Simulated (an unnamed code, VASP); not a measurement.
## Cross-check of ScB between VASP and the unnamed code

Aim: how closely do two programs agree when they are given the same cell, functional and k mesh? The cell is generated by rule, not measured, and may not be a known phase. The structure shown is the end of the unnamed-code relaxation below.

Calculated with the unnamed code; plane waves, with VASP 6.6.1 beside it; PBEsol.

The structure was built from a prototype and need not be the compound's stable phase.

## Step 1: Starting point

The structure is cubic, space group Pm-3m (No. 221). Conventional cell: a = 2.868 Å, b = 2.868 Å, c = 2.868 Å, α = 90.00°, β = 90.00°, γ = 90.00°. Sc has 8 B at 2.48 Å nearest. Nearest to B lie 8 Sc at 2.48 Å. Farther neighbours are not listed.

## Step 2: unnamed code: relaxation, PBEsol

The unnamed code runs on its default PAW (the set named soft_2) files.

This run makes the geometry at which the two programs are then compared.

input.yaml

```yaml
crystal:
  lattice:
    - [2.9329852272, 0.0, 0.0]
    - [0.0, 2.9329852272, 0.0]
    - [0.0, 0.0, 2.9329852272]
  atoms:
    - { symbol: Sc, position: [0.5, 0.5, 0.5] }
    - { symbol: B, position: [0.0, 0.0, 0.0] }
kpoints:
  mp_grid: { grid: [16, 16, 16] }
hamiltonian:
  xc: pbesol
scf:
  occupations: { method: methfessel_paxton, width: 0.2 }
output:
  forces: true
  stress: true
  eigenvalues: true
relax:
  adjacent_minimum: "off"
  f_tol: 0.001
  max_steps: 60
  cell: { stress_tol: 0.05, p_target: 10.0 }
```

The run is started by

```sh
$ dft run input.yaml --threads 4 --pin off --max-ram 8192MiB --backend cpu --events-out ev --progress --plain --runs-dir out
```

Numbers of over 12 decimals in the logs are rounded to 6 here.

Output:

```text
Engine: dft, aarch64-unknown-linux-gnu
Pseudopotentials: kind: paw
Pseudopotential: Sc, paw, valence charge 11, recommended cutoff 420 eV (normal), Sc.paw
Pseudopotential: B, paw, valence charge 3, recommended cutoff 420 eV (normal), B.paw
Functional definition: PBEsol
  exchange = pbesol_x
  correlation = pbesol_c
Crystal: 2 atoms, lattice volume = 25.231 Å³
Basis set: ecut = 420 eV, 485 PW (Γ), exchange–correlation on 40×40×40 points (8 copies of the dense FFT grid, shifted against one another)
Bands: 11, of which v1, the nominal top of the filled ones, is band 7 counted from 1 (6 counted from 0)
Symmetry: 48 space group operations
Space group: Pm-3m (ITA 221), of the structure as read, at distance tolerance 2.9e-5 Å
k-points: 165 of 4096
Non-local potential: Sc, projectors of the file, l = 0: 3, l = 1: 2, l = 2: 3, l = 3: 1
Non-local potential: B, projectors of the file, l = 0: 2, l = 1: 2, l = 2: 1
PAW form: soft (Blöchl's): semilocal exchange-correlation on the pseudo side does not see the compensation charge
PAW frozen core: Sc, regenerated for the run's functional, and the local potential with it (the file was generated under x = pbe(κ = 0.804, μ = 0.219515), c = pbe(β = 0.066725))
PAW frozen core: B, regenerated for the run's functional, and the local potential with it (the file was generated under x = pbe(κ = 0.804, μ = 0.219515), c = pbe(β = 0.066725))
PAW one-centre angular grid: Sc, 590 points (default); XC on 64 Gauss nodes
PAW one-centre angular grid: B, 110 points (default); XC on 64 Gauss nodes
Initial density: superposition of atomic densities (neutral atoms: chi_scale 0, normalization atom), corrected by the library's trained network
Initial wavefunctions: pseudopotential atomic-orbital guess
Functional: x = pbesol(κ = 0.804, μ = 0.123457), c = pbesol(β = 0.046)
SCF iter   1: F=—  HF=-2264.118942 eV  |F-HF|=—  |Δ(HF+E_count)|=         —  Δρ=1.23e-2  dr2=7.05e-2  ethr=1.77e-3  ⟨swp⟩=3.8  Hψ=8314  notcnv=0
preconditioner: auto → none  [metal: Δε(μ)=0.052 eV  Ē_g=6.302 eV  σ=0.200 eV  W_gap=0.21  n_scr=6 (ndim 8)  ℏωp=18.1 eV  f_vac=0.000  D(μ)=0.36/eV (n_scr^D=0)  sad-step TF]
SCF iter   2: F=—  HF=-2264.109162 eV  |F-HF|=—  |Δ(HF+E_count)|=   9.78e-3  S|Δr|=    0.00e0  Δρ=8.12e-3  dr2=3.14e-2  ethr=5.04e-4  ⟨swp⟩=1.0  Hψ=3135  notcnv=0
SCF iter   3: F=—  HF=-2264.101325 eV  |F-HF|=—  |Δ(HF+E_count)|=   7.84e-3  S|Δr|=    0.00e0  Δρ=5.87e-4  dr2=2.57e-5  ethr=2.24e-4  ⟨swp⟩=2.0  Hψ=2288  notcnv=0
SCF iter   4: F=—  HF=-2264.101279 eV  |F-HF|=—  |Δ(HF+E_count)|=   4.64e-5  S|Δr|=    0.00e0  Δρ=1.01e-4  dr2=1.31e-6  ethr=1.84e-7  ⟨swp⟩=2.2  Hψ=2925  notcnv=0
SCF iter   5: F=-2264.101279 eV  HF=-2264.101279 eV  |F-HF|=2.84e-8  |Δ(HF+E_count)|=   2.17e-7  S|Δr|=    0.00e0  Δρ=1.29e-5  dr2=4.47e-8  ethr=7.14e-10  ⟨swp⟩=5.1  Hψ=8647  notcnv=0
SCF 1 converged in 5 iterations: F = -2264.101279 eV  dr2 = 4.47e-8
  greatest PAW one-centre occupation: 0.998 electrons in one spin orbital (limit 2), on the Sc atom at site 0 (counted from 0), in its partial waves of l = 0
relax step   1: F+E_penalty+E_count = -2264.10127851 eV  Δ(F+E_penalty+E_count) = +0.000e0 eV  max|allowed force component| = 2.426e-29 eV/Å  Δτ_max = 0.0000 Å  P = -0.005 GPa  Ω = 25.231 Å³  (5 SCF iters, dr2 threshold 1.00e-7 eV, accepted)
[...]
relax step   3: F+E_penalty+E_count = -2264.05880184 eV  Δ(F+E_penalty+E_count) = -8.538e-2 eV  max|allowed force component| = 3.114e-30 eV/Å  Δτ_max = 0.0000 Å  P = +9.398 GPa  Ω = 23.672 Å³  energy of the carried Pulay correction = +9.302e-4 eV  (4 SCF iters, dr2 threshold 2.00e-7 eV, accepted)
[...]
relax step   4: F+E_penalty+E_count = -2264.05395244 eV  Δ(F+E_penalty+E_count) = +4.849e-3 eV  max|allowed force component| = 5.703e-30 eV/Å  Δτ_max = 0.0000 Å  P = +9.970 GPa  Ω = 23.591 Å³  energy of the carried Pulay correction = +9.802e-4 eV  (3 SCF iters, dr2 threshold 2.00e-7 eV, accepted)
[...]
relax step   5: F+E_penalty+E_count = -2264.05316033 eV  Δ(F+E_penalty+E_count) = +7.921e-4 eV  max|allowed force component| = 2.621e-30 eV/Å  Δτ_max = 0.0000 Å  P = +9.930 GPa  Ω = 23.591 Å³  stress off target by 6.97e-2 GPa  SCF on the basis re-selected at this cell (its energy is not comparable with the rows above)  (4 SCF iters)
[...]
relax step   6: F+E_penalty+E_count = -2264.05255397 eV  Δ(F+E_penalty+E_count) = +6.064e-4 eV  max|allowed force component| = 2.588e-30 eV/Å  Δτ_max = 0.0000 Å  P = +10.000 GPa  Ω = 23.581 Å³  energy of the carried Pulay correction = +5.999e-6 eV  (2 SCF iters, dr2 threshold 1.21e-8 eV, accepted)
[...]
relax step   7: F+E_penalty+E_count = -2264.05255397 eV  Δ(F+E_penalty+E_count) = -5.907e-9 eV  max|allowed force component| = 3.131e-30 eV/Å  Δτ_max = 0.0000 Å  P = +10.000 GPa  Ω = 23.581 Å³  stress off target by 4.03e-5 GPa  SCF on the basis re-selected at this cell (its energy is not comparable with the rows above)  (4 SCF iters)
basis re-selected at this cell: Δ(F+E_penalty+E_count) = -5.907e-9 eV, ΔP = -0.000 GPa vs the last step (what re-selecting the basis moved, of the pressure what is left beyond the Pulay correction that the steps carried, after the strain that the cell walked since its last selection, with what the two solves' SCF thresholds leave and, on support functions, any second-order correction that the steps lacked; it is no m [...]
SCF converged after 4 iterations
Stability not checked: this state was not tested for a lower state beside it, because cold or Methfessel-Paxton smearing, or corrected tetrahedra, fill the levels in a way that the test cannot read (fill_not_monotonic; see scf.lower_state_search)
Free energy (F): -2264.052554 eV
Harris-Foulkes:  -2264.052554 eV  (|F-HF|=4.55e-13)
Internal energy: -2264.053395 eV  (E = F + TS)
E sigma→0 (E₀):  -2264.052764 eV
Entropy (-TS):   0.000841 eV (0.420 meV/atom)
Fermi energy:    13.252163 eV
--- Per-component energies (eV) ---
  E_band       = -98.266672
  E_kinetic    = 311.507851
  E_local      = -718.905494  (includes V_loc(G=0)·N_el)
  E_nonlocal   = 96.671019
  E_hartree    = 250.235360
  E_xc         = -136.851331
  E_vxc        = -168.765921  (∫ρ·V_xc dr)
  E_paw        = -1007.889505  (= ΣΔE_a)
  E_vpaw       = -119.244876  (= ΣTr[D̂ρ^β])
  E_aug_tail   = 0.000006  (compensation charges beyond the density's cutoff)
  E_ewald      = -1058.965036
  E_core_change = 0.143736  (= ΣΔE_core)
  E_smearing   = 0.000841  (= −TS)
  E_closure    = 0.000000  (closes the sum)
  Σ components = -2264.052554   (vs F -2264.052554, Δ=0.00e0)
--- Forces (eV/Å), atoms counted from 1 ---
  atom   1  Sc     0.00000000    -0.00000000    -0.00000000
  atom   2  B      0.00000000    -0.00000000    -0.00000000
  max |Σ_I F_I| component: 6.36e-30 eV/Å
--- Stress (GPa, compression-positive) ---
       10.000040       0.000000      -0.000000
        0.000000      10.000040       0.000000
       -0.000000       0.000000      10.000040
  P = ⅓ Tr σ = 10.0000 GPa (100.000 kbar)
--- Band table (eV; the first three rows and the last of 165) ---
  k-point 0: bands = [... 3 lower, -13.7160, 3.1813, 12.5771, 12.5771, 16.2648, 16.2648, 16.2648, 17.8098]
  k-point 1: bands = [... 3 lower, -13.7129, 3.2583, 12.5072, 12.6108, 16.0232, 16.0232, 16.2408, 17.8199]
  k-point 2: bands = [... 3 lower, -13.7041, 3.4849, 12.2529, 12.7089, 15.5406, 15.5406, 16.2601, 17.8490]
  k-point 164: bands = [... 3 lower, -14.2505, 9.1054, 9.1054, 9.1054, 11.1223, 19.3065, 19.3065, 21.0999]
--- Relaxed structure (5 steps of the walk, 5 accepted, 2 SCFs on fresh bases) ---
  F+E_penalty+E_count = -2264.05255397 eV   max|allowed force component| = 3.131e-30 eV/Å   (the final SCF, on the basis selected at the relaxed cell)
  cell:  # Å, volume = 23.5813 Å³
    - [2.867626, 0, 0]
    - [0, 2.867626, 0]
    - [0, 0.0, 2.867626]
  atoms:
    - { symbol: Sc, position: [0.5, 0.5, 0.5] }
    - { symbol: B, position: [0, 0, 0] }
```

Elapsed: 5.4 s, on 4 threads of Arm Neoverse V1, shared host; peak memory 0.36 GiB.

## Step 3: VASP: single point, PBEsol

The same cell, functional, mesh and smearing now go to VASP, with its own data sets.

Lines of VASP's logs that name or quote its potential files are left out.

INCAR

```
SYSTEM = ScB
PREC = Accurate ; ENCUT = 520
EDIFF = 1E-7 ; ISMEAR = 1
SIGMA = 0.2 ; LREAL = .False.
LASPH = .True. ; NELM = 80
ALGO = Normal ; ISIF = 2
LWAVE = .False. ; LCHARG = .False.
GGA = PS ; NBANDS = 14
```

POSCAR

```
ScB
1.0
    2.8676259811      0.0000000000      0.0000000000
    0.0000000000      2.8676259811      0.0000000000
    0.0000000000      0.0000000000      2.8676259811
Sc B
1 1
Direct
    0.5000000000      0.5000000000      0.5000000000
    0.0000000000      0.0000000000      0.0000000000
```

KPOINTS

```
regular mesh
0
Gamma
  16 16 16
  0 0 0
```

The projector-augmented-wave data sets are Sc_sv and B (PBE family, release 64).

The run is started by

```sh
$ mpirun -np 1 vasp_std > vasp.out
```

Output:

```text
[banner, memory and clock lines left out]
POSCAR found type information on POSCAR ScB
 POSCAR found :  2 types and       2 ions
|                                                                             |
|                                                                             |
|     You enforced a specific xc type in the INCAR file but a different       |
|     [... a line on the potential file left out ...]
|     I HOPE YOU KNOW WHAT YOU ARE DOING!                                     |
|                                                                             |

 LDA part: xc-table for (Slater+PW92), standard interpolation
 POSCAR, INCAR and KPOINTS ok, starting setup
 FFT: planning ... GRIDC
 FFT: planning ... GRID_SOFT
 FFT: planning ... GRID
 WAVECAR not read
 entering main loop
N       E                     dE             d eps       ncg     rms          rms(c)
DAV:   1     0.120904081843E+03    0.12090E+03   -0.75997E+03  4644   0.114E+03
DAV:   2    -0.117557819960E+02   -0.13266E+03   -0.12863E+03  4672   0.338E+02
DAV:   3    -0.154771505858E+02   -0.37214E+01   -0.36187E+01  6624   0.682E+01
DAV:   4    -0.155326668917E+02   -0.55516E-01   -0.55483E-01  5244   0.684E+00
DAV:   5    -0.155336875051E+02   -0.10206E-02   -0.10206E-02  6690   0.898E-01    0.119E+01
DAV:   6    -0.136735257857E+02    0.18602E+01   -0.26239E+00  6556   0.263E+01    0.407E+00
DAV:   7    -0.136555127134E+02    0.18013E-01   -0.13764E-01  5436   0.263E+00    0.253E+00
DAV:   8    -0.136406664885E+02    0.14846E-01   -0.27395E-02  5552   0.129E+00    0.530E-01
DAV:   9    -0.136390340501E+02    0.16324E-02   -0.25088E-03  6912   0.596E-01    0.812E-02
DAV:  10    -0.136390420795E+02   -0.80294E-05   -0.94616E-05  6940   0.109E-01    0.166E-02
DAV:  11    -0.136390350510E+02    0.70285E-05   -0.20335E-05  6910   0.677E-02    0.645E-03
DAV:  12    -0.136390345803E+02    0.47073E-06   -0.13601E-06  6958   0.109E-02    0.251E-03
DAV:  13    -0.136390345307E+02    0.49623E-07   -0.11588E-07  3792   0.351E-03
   1 F= -.13639035E+02 E0= -.13639315E+02  d E =0.840818E-03
```

Parts of OUTCAR (step 3):

```text
 ion  position               nearest neighbor table
   1  0.500  0.500  0.500-   2 2.48   2 2.48   2 2.48   2 2.48   2 2.48   2 2.48   2 2.48   2 2.48

   2  0.000  0.000  0.000-   1 2.48   1 2.48   1 2.48   1 2.48   1 2.48   1 2.48   1 2.48   1 2.48

----------------------------------------------------------------------------------------

  volume of cell :      23.5813

  direct lattice vectors                    reciprocal lattice vectors
     2.867625981  0.000000000  0.000000000     0.348720512  0.000000000  0.000000000
     0.000000000  2.867625981  0.000000000     0.000000000  0.348720512  0.000000000
     0.000000000  0.000000000  2.867625981     0.000000000  0.000000000  0.348720512

 Following reciprocal coordinates:
            Coordinates               Weight
  0.000000  0.000000  0.000000      1.000000
  0.062500  0.000000  0.000000      6.000000
  0.125000  0.000000  0.000000      6.000000
  0.187500  0.000000  0.000000      6.000000
  0.250000  0.000000  0.000000      6.000000
  0.312500  0.000000  0.000000      6.000000
  0.375000  0.000000  0.000000      6.000000
  0.437500  0.000000  0.000000      6.000000
  0.500000  0.000000  0.000000      3.000000
  0.062500  0.062500  0.000000     12.000000
  0.125000  0.062500  0.000000     24.000000
  0.187500  0.062500  0.000000     24.000000
  0.250000  0.062500  0.000000     24.000000
  0.312500  0.062500  0.000000     24.000000
  0.375000  0.062500  0.000000     24.000000
  0.437500  0.062500  0.000000     24.000000
  0.500000  0.062500  0.000000     12.000000
  0.125000  0.125000  0.000000     12.000000
  0.187500  0.125000  0.000000     24.000000
  0.250000  0.125000  0.000000     24.000000
  0.312500  0.125000  0.000000     24.000000
  0.375000  0.125000  0.000000     24.000000
  0.437500  0.125000  0.000000     24.000000
  0.500000  0.125000  0.000000     12.000000
 [... further k-points ...]
   k-points           NKPTS =    165   k-points in BZ     NKDIM =    165   number of bands    NBANDS=     14
   number of dos      NEDOS =    301   number of ions     NIONS =      2
[...]
k-point    11 :       0.1250    0.0625    0.0000
  band No.  band energies     occupation
      1     -42.0765      2.00000
      2     -20.6310      2.00000
      3     -20.5278      2.00000
      4     -20.4923      2.00000
      5      -3.2528      2.00000
      6       5.4791      2.00000
      7       5.8566      2.00018
      8       8.4679     -0.00000
      9       8.6830     -0.00000
     10       9.6865     -0.00000
     11      10.9089      0.00000
     12      11.8725      0.00000
     13      12.0608      0.00000
     14      19.6404      0.00000

 k-point    12 :       0.1875    0.0625    0.0000
  band No.  band energies     occupation
      1     -42.0598      2.00000
      2     -20.7681      2.00000
      3     -20.5141      2.00000
      4     -20.4791      2.00000
      5      -2.8907      2.00000
      6       4.9861      2.00000
      7       6.0017      2.00588
      8       8.0547     -0.00000
      9       8.2250     -0.00000
     10       9.8559     -0.00000
     11      10.9420      0.00000
     12      12.4345      0.00000
     13      12.6323      0.00000
     14      19.7126      0.00000

 k-point    13 :       0.2500    0.0625    0.0000
  band No.  band energies     occupation
      1     -42.0399      2.00000
      2     -20.9262      2.00000
      3     -20.4979      2.00000
      4     -20.4635      2.00000
      5      -2.4093      2.00000
      6       4.2630      2.00000
      7       6.1849      2.06612
      8       7.6775     -0.00000
      9       7.7854     -0.00000
     10      10.2589     -0.00000
     11      11.0030      0.00000
     12      13.0378      0.00000
     13      13.2158      0.00000
     14      19.3019      0.00000

 [... further k-points ...]

------------------------ aborting loop because EDIFF is reached ----------------------------------------

  FORCE on cell =-STRESS in cart. coord.  units (eV):
  Direction    XX          YY          ZZ          XY          YZ          ZX
  --------------------------------------------------------------------------------------
  augment    28.15007    28.15007    28.15007     0.00000     0.00000     0.00000
  -------------------------------------------------------------------------------------
  Total        1.5443382      1.5443382      1.5443382     -0.0000000     -0.0000000     -0.0000000
  in kB      104.9265707    104.9265707    104.9265707     -0.0000000     -0.0000000     -0.0000000
  external PRESSURE =     104.9265707 kB  Pullay stress =       0.0000000 kB

 VOLUME and BASIS-vectors are now :
 -----------------------------------------------------------------------------
  energy-cutoff  :      520.00
  volume of cell :       23.58
      direct lattice vectors                 reciprocal lattice vectors
     2.867625981  0.000000000  0.000000000     0.348720512  0.000000000  0.000000000
     0.000000000  2.867625981  0.000000000     0.000000000  0.348720512  0.000000000
     0.000000000  0.000000000  2.867625981     0.000000000  0.000000000  0.348720512

 POSITION                                       TOTAL-FORCE (eV/Angst)
 -----------------------------------------------------------------------------------
      1.43381      1.43381      1.43381         0.000000      0.000000      0.000000
      0.00000      0.00000      0.00000         0.000000      0.000000      0.000000
 -----------------------------------------------------------------------------------
    total drift:                                0.000000     -0.000000     -0.000000

  FREE ENERGIE OF THE ION-ELECTRON SYSTEM (eV)
  ---------------------------------------------------
  free  energy   TOTEN  =       -13.6390345307 eV

  energy  without entropy=      -13.6398753488  energy(sigma->0) =      -13.63931480

[... 11 further parts left out ...]
```

The run ends at a pressure of 10.49 GPa.

## Step 4: Differences

Known differences besides the potentials themselves: the cutoff is 420 eV in the unnamed code and 520 eV in VASP; the unnamed code makes its cores anew for this functional, VASP keeps those of its PBE data sets; the unnamed code's pressure holds a Pulay correction, VASP's none. Total energies have different zeros and are not compared.

Compared:

```tsv
quantity	unnamed code	VASP	difference
pressure (GPa)	10.00	10.49	-0.49
```

## Step 5: What came out

```json
{"difference in pressure (single point, PBEsol)": "-0.49 GPa"}
```

The difference in pressure is -0.49 GPa (single point, PBEsol), within the 1 GPa picked in this series as the mark of a large difference. Such differences can come from data sets, numerical settings and the points named under the comparisons, not from the functional's error against experiment.

[Lines on the potential files, build, host, timing and source positions are cut from VASP's logs without a mark.]

[Logs are printed without paths, hosts, clocks, repeated set-up lines and the standing remarks that a program may print on its own settings, such as how far it seeks lower states.]

[Hosts, paths, dates, database ids (printed as entryN), source tags and the programs' standing remarks are cut or masked in the printed files.]

[VASP runs that did not converge can be left out without a line of their own.]
